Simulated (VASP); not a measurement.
# BaPb3 (Pm-3m) in VASP: notebook

Runs on BaPb3. Level: PBEsol. Tasks: single point.

All numbers are computed with VASP 6.6.1; they aren't measurements. Logs are shortened: lines on timing, memory, paths and dates and some standing lists are left out, and cuts for length are marked.

### Step 1. The cell of the first run

Symmetry: Pm-3m, No. 221, cubic system. The conventional cell has a = 4.998 Å, b = 4.998 Å, c = 4.998 Å, α = 90.00°, β = 90.00°, γ = 90.00°. Ba (site symmetry m-3m) has 12 Pb at 3.53 Å within 4.6 Å. Pb (site symmetry 4/mmm) has 4 Ba at 3.53 Å and 8 Pb at 3.53 Å within 4.6 Å.

### Step 2. Single point, PBEsol (volume scaled by 0.980)

File INCAR:

```
SYSTEM = BaPb3
  PREC = Accurate
  ENCUT = 520
  EDIFF = 1E-7
  ISMEAR = 0
  SIGMA = 0.05
  LREAL = .FALSE.
  LASPH = .TRUE.
  NELM = 100
  ALGO = Normal
  ISIF = 2
  LWAVE = .FALSE.
  LCHARG = .FALSE.
  GGA = PS
  NBANDS = 34
```

File KPOINTS:

```
Automatic mesh
0
G
  6 6 6
  0 0 0
```

File POSCAR:

```
BaPb3
1.0
    4.9977474092      0.0000000000      0.0000000000
    0.0000000000      4.9977474092      0.0000000000
    0.0000000000      0.0000000000      4.9977474092
Ba Pb
1 3
Direct
    0.0000000000      0.0000000000      0.0000000000
    0.0000000000      0.5000000000      0.5000000000
    0.5000000000      0.5000000000      0.0000000000
    0.5000000000      0.0000000000      0.5000000000
```

Potentials or basis: VASP PAW PBE potentials, release 64 (Ba_sv, Pb_d).

Started as:

```bash
> cat potpaw_PBE.64/Ba_sv/POTCAR potpaw_PBE.64/Pb_d/POTCAR > POTCAR
> mpirun -np 1 vasp_std > vasp.out
```

OUTCAR:

```text
SYSTEM = BaPb3
   PREC = Accurate
   ENCUT = 520
   EDIFF = 1E-7
   ISMEAR = 0
   LREAL = .FALSE.
   LASPH = .TRUE.
   NELM = 100
   ISIF = 2
   GGA = PS

 ion  position               nearest neighbor table
   1  0.000  0.000  0.000-   2 3.53   3 3.53   4 3.53   2 3.53   4 3.53   2 3.53   3 3.53   2 3.53
                             3 3.53   4 3.53   4 3.53   3 3.53
   2  0.000  0.500  0.500-   1 3.53   3 3.53   4 3.53   1 3.53   3 3.53   1 3.53   4 3.53   1 3.53
                             3 3.53   4 3.53   3 3.53   4 3.53
   3  0.500  0.500  0.000-   1 3.53   2 3.53   4 3.53   2 3.53   4 3.53   1 3.53   4 3.53   4 3.53
                             1 3.53   2 3.53   2 3.53   1 3.53
   4  0.500  0.000  0.500-   1 3.53   2 3.53   3 3.53   1 3.53   3 3.53   2 3.53   3 3.53   3 3.53
                             1 3.53   2 3.53   1 3.53   2 3.53

  LATTYP: Found a simple cubic cell.
 ALAT       =     4.9977474092

  Lattice vectors:

 A1 = (   4.9977474092,   0.0000000000,   0.0000000000)
 A2 = (   0.0000000000,   4.9977474092,   0.0000000000)
 A3 = (   0.0000000000,   0.0000000000,   4.9977474092)

Analysis of symmetry for initial positions (statically):
=====================================================================
 Subroutine PRICEL returns:
 Original cell was already a primitive cell.

 Routine SETGRP: Setting up the symmetry group for a
 simple cubic supercell.

 Subroutine GETGRP returns: Found 48 space group operations
 (whereof 48 operations were pure point group operations)
 out of a pool of 48 trial point group operations.

The static configuration has the point symmetry O_h .

Analysis of symmetry for dynamics (positions and initial velocities):
=====================================================================
 Subroutine PRICEL returns:
 Original cell was already a primitive cell.

 Routine SETGRP: Setting up the symmetry group for a
 simple cubic supercell.

 Subroutine GETGRP returns: Found 48 space group operations
 (whereof 48 operations were pure point group operations)
 out of a pool of 48 trial point group operations.

The dynamic configuration has the point symmetry O_h .

 Subroutine INISYM returns: Found 48 space group operations
 (whereof 48 operations are pure point group operations),
 and found     1 'primitive' translations

----------------------------------------------------------------------------------------

                                     Primitive cell

  volume of cell :     124.8311

  direct lattice vectors                    reciprocal lattice vectors
     4.997747409  0.000000000  0.000000000     0.200090144  0.000000000  0.000000000
     0.000000000  4.997747409  0.000000000     0.000000000  0.200090144  0.000000000
     0.000000000  0.000000000  4.997747409     0.000000000  0.000000000  0.200090144

  length of vectors
     4.997747409  4.997747409  4.997747409     0.200090144  0.200090144  0.200090144

  position of ions in fractional coordinates (direct lattice)
     0.000000000  0.000000000  0.000000000
     0.000000000  0.500000000  0.500000000
     0.500000000  0.500000000  0.000000000
     0.500000000  0.000000000  0.500000000

  ion indices of the primitive-cell ions
   primitive index   ion index
                 1           1
                 2           2
                 3           3
                 4           4

----------------------------------------------------------------------------------------

 KPOINTS: Automatic mesh

Automatic generation of k-mesh.
 Grid dimensions read from file:
 generate k-points for:    6    6    6

 Generating k-lattice:

  Cartesian coordinates                     Fractional coordinates (reciprocal lattice)
     0.033348357  0.000000000  0.000000000     0.166666667  0.000000000  0.000000000
     0.000000000  0.033348357  0.000000000     0.000000000  0.166666667  0.000000000
     0.000000000  0.000000000  0.033348357     0.000000000  0.000000000  0.166666667

  Length of vectors
     0.033348357  0.033348357  0.033348357

  Shift w.r.t. Gamma in fractional coordinates (k-lattice)
     0.000000000  0.000000000  0.000000000

 Subroutine IBZKPT returns following result:
 ===========================================

 Found     20 irreducible k-points:

 Following reciprocal coordinates:
            Coordinates               Weight
  0.000000  0.000000  0.000000      1.000000
  0.166667  0.000000  0.000000      6.000000
  0.333333  0.000000  0.000000      6.000000
  0.500000  0.000000  0.000000      3.000000
  0.166667  0.166667  0.000000     12.000000
  0.333333  0.166667  0.000000     24.000000
[... 12 lines left out ...]
  0.500000  0.500000  0.333333      6.000000
  0.500000  0.500000  0.500000      1.000000
   k-points           NKPTS =     20   k-points in BZ     NKDIM =     20   number of bands    NBANDS=     34
   number of dos      NEDOS =    301   number of ions     NIONS =      4
   total plane-waves  NPLWV =  64000
   dimension x,y,z NGX =    40 NGY =   40 NGZ =   40
   dimension x,y,z NGXF=    80 NGYF=   80 NGZF=   80
   ions per type =               1   3
   NGX,Y,Z   is equivalent  to a cutoff of  13.31, 13.31, 13.31 a.u.
   NGXF,Y,Z  is equivalent  to a cutoff of  26.61, 26.61, 26.61 a.u.
 SYSTEM =  BaPb3
   PREC   = accura    normal or accurate (medium, high low for compatibility)
   ISTART =      0    job   : 0-new  1-cont  2-samecut
   ICHARG =      2    charge: 1-file 2-atom 10-const
   ISPIN  =      1    spin polarized calculation?
   LNONCOLLINEAR =      F non collinear calculations
   LSORBIT =      F    spin-orbit coupling
   LASPH  =      T    aspherical Exc in radial PAW
   ENCUT  =  520.0 eV  38.22 Ry    6.18 a.u.   9.29  9.29  9.29*2*pi/ulx,y,z
   NELM   =    100;   NELMIN=  2; NELMDL= -5     # of ELM steps
   EDIFF  = 0.1E-06   stopping-criterion for ELM
   LREAL  =      F    real-space projection
   EDIFFG = 0.1E-05   stopping-criterion for IOM
   NSW    =      0    number of steps for IOM
   IBRION =     -1    ionic relax: 0-MD 1-quasi-New 2-CG
   NFREE  =      0    steps in history (QN), initial steepest desc. (CG)
   ISIF   =      2    stress and relaxation
   ISYM   =      2    0-nonsym 1-usesym 2-fastsym
   POTIM  = 0.5000    time-step for ionic-motion
   TEBEG  =    0.0;   TEEND  =   0.0 temperature during run
   PSTRESS=    0.0 pullay stress
   NELECT =      52.0000    total number of electrons
   NUPDOWN=      -1.0000    fix difference up-down
   EMIN   =  10.00;   EMAX   =-10.00  energy-range for DOS
   EFERMI =   0.00;   METHOD = LEGACY
   ISMEAR =     0;   SIGMA  =   0.05  broadening in eV -4-tet -1-fermi 0-gaus
   EFERMI_NEDOS =   21; number of points for ismear=-14 and -15
   IALGO  =     38    algorithm
   IMIX   =      4    mixing-type and parameters
     AMIX     =   0.40;   BMIX     =  1.00
     AMIX_MAG =   1.60;   BMIX_MAG =  1.00
  volume/ion in A,a.u.               =      31.21       210.60
  Fermi-wavevector in a.u.,A,eV,Ry     =   1.222649  2.310471 20.338935  1.494870
  Thomas-Fermi vector in A             =   2.357788
   LORBIT       =      0    0 simple, 1 ext, 2 COOP (PROOUT), +10 PAW based schemes
   GGA     = PS    functional components
   LHFCALC =     F    Hartree Fock is set to
   AEXX    =    0.0000 exact exchange contribution
   IVDW    =     0    specifies the selected vdW correction
   LEPSILON=     F    determine dielectric tensor
   LRPA    =     F    only Hartree local field effects (RPA)
 non-spin polarized calculation
 Gauss-broadening in eV      SIGMA  =   0.05
  energy-cutoff  :      520.00
  volume of cell :      124.83
 maximum number of plane-waves:      3407
 NGX is ok and might be reduce to    40
   NGX = 19   NGY = 19   NGZ = 19

 number of electron      52.0000012 magnetization

 Free energy of the ion-electron system (eV)
  ---------------------------------------------------
  ext. energy  EPLUGINS =         0.00000000
  ---------------------------------------------------
  free energy    TOTEN  =       -15.69495008 eV

  energy without entropy =      -15.69449999  energy(sigma->0) =      -15.69472504

 E-fermi :   6.1482     XC(G=0): -10.1896

 val. band max:        6.1358595932   @ k =   0.5000   0.0000   0.0000
 cond. band min:       6.2343089320   @ k =   0.5000   0.1667   0.0000
 fundamental gap:      0.0984493388
 Fermi energy:         6.1482238618

 k-point     1 :       0.0000    0.0000    0.0000
  band No.  band energies     occupation
      1     -21.4725      2.00000
      2     -10.8056      2.00000
      3     -10.8056      2.00000
      4     -10.8056      2.00000
      5     -10.7796      2.00000
      6     -10.6798      2.00000
[... 26 lines left out ...]
     33       9.0404      0.00000
     34       9.2427      0.00000

 k-point     2 :       0.1667    0.0000    0.0000
  band No.  band energies     occupation
      1     -21.4708      2.00000
      2     -10.8012      2.00000
      3     -10.7845      2.00000
      4     -10.7845      2.00000
      5     -10.7681      2.00000
      6     -10.6780      2.00000
[... 26 lines left out ...]
     33      10.1463      0.00000
     34      10.1640      0.00000

 k-point     3 :       0.3333    0.0000    0.0000
  band No.  band energies     occupation
      1     -21.4674      2.00000
      2     -10.7918      2.00000
      3     -10.7421      2.00000
      4     -10.7291      2.00000
      5     -10.7291      2.00000
      6     -10.6715      2.00000
[... 26 lines left out ...]
     33       9.6230      0.00000
     34      11.4162      0.00000
[... 556 lines left out ...]
 k-point    19 :       0.5000    0.5000    0.3333
  band No.  band energies     occupation
      1     -21.4592      2.00000
      2     -10.7141      2.00000
      3     -10.7115      2.00000
      4     -10.7115      2.00000
      5     -10.7091      2.00000
      6     -10.6867      2.00000
[... 26 lines left out ...]
     33      10.8376      0.00000
     34      11.5348      0.00000

 k-point    20 :       0.5000    0.5000    0.5000
  band No.  band energies     occupation
      1     -21.4586      2.00000
      2     -10.7190      2.00000
      3     -10.7190      2.00000
      4     -10.7190      2.00000
      5     -10.7108      2.00000
      6     -10.6932      2.00000
[... 26 lines left out ...]
     33      11.3303      0.00000
     34      11.3303      0.00000

------------------------ aborting loop because EDIFF is reached ----------------------------------------

  FORCE on cell =-STRESS in cart. coord.  units (eV):
  Direction    XX          YY          ZZ          XY          YZ          ZX
  --------------------------------------------------------------------------------------
  -------------------------------------------------------------------------------------
  Total        0.8776484      0.8776484      0.8776484     -0.0000000      0.0000000     -0.0000000
  in kB       11.2644041     11.2644041     11.2644041     -0.0000000      0.0000000     -0.0000000
  external PRESSURE =      11.2644041 kB  Pullay stress =       0.0000000 kB

 VOLUME and BASIS-vectors are now :
 -----------------------------------------------------------------------------
  energy-cutoff  :      520.00
  volume of cell :      124.83
      direct lattice vectors                 reciprocal lattice vectors
     4.997747409  0.000000000  0.000000000     0.200090144  0.000000000  0.000000000
     0.000000000  4.997747409  0.000000000     0.000000000  0.200090144  0.000000000
     0.000000000  0.000000000  4.997747409     0.000000000  0.000000000  0.200090144

 POSITION                                       TOTAL-FORCE (eV/Angst)
 -----------------------------------------------------------------------------------
      0.00000      0.00000      0.00000         0.000000      0.000000      0.000000
      0.00000      2.49887      2.49887         0.000000      0.000000      0.000000
      2.49887      2.49887      0.00000         0.000000      0.000000      0.000000
      2.49887      0.00000      2.49887         0.000000      0.000000      0.000000
 -----------------------------------------------------------------------------------
    total drift:                               -0.000000     -0.000000     -0.000000

  FREE ENERGIE OF THE ION-ELECTRON SYSTEM (eV)
  ---------------------------------------------------
  free  energy   TOTEN  =       -15.6949500824 eV

  energy  without entropy=      -15.6944999947  energy(sigma->0) =      -15.69472504
```

Run time: 53 s. Hardware: 1 thread of AMD EPYC 7R13 (Zen 3), shared host; peak memory 0.24 GiB.

What came out:

- Free energy: -15.6950 eV
- Pressure: 1.1 GPa
- Band gap on the k mesh: zero (band 26 reaches 7.91 eV, above the bottom of band 27 at 5.64 eV)

Levels at points of the mesh, in eV from the Fermi level:
| k point | band 23 | band 24 | band 25 | band 26 | band 27 | band 28 | band 29 | band 30 |
| --- | --- | --- | --- | --- | --- | --- | --- | --- |
| (0.00, 0.00, 0.00) | -2.01 | -2.01 | -2.01 | 1.76 | 1.76 | 1.76 | 2.37 | 2.37 |
| (0.50, 0.00, 0.00) | -2.00 | -2.00 | -1.17 | -0.01 | 0.59 | 0.59 | 1.02 | 3.02 |
| (0.50, 0.50, 0.00) | -3.43 | -1.07 | -0.80 | -0.80 | 0.42 | 0.82 | 0.82 | 3.00 |
| (0.50, 0.50, 0.50) | -4.07 | -2.02 | -2.02 | -2.02 | 3.48 | 4.27 | 4.27 | 4.51 |

Caveat: the PAW data sets were made with another functional, which shifts forces and pressure a little; spin-orbit coupling is left out, which moves the levels of the heavy elements.

(Part 1 of 2 ends here.)
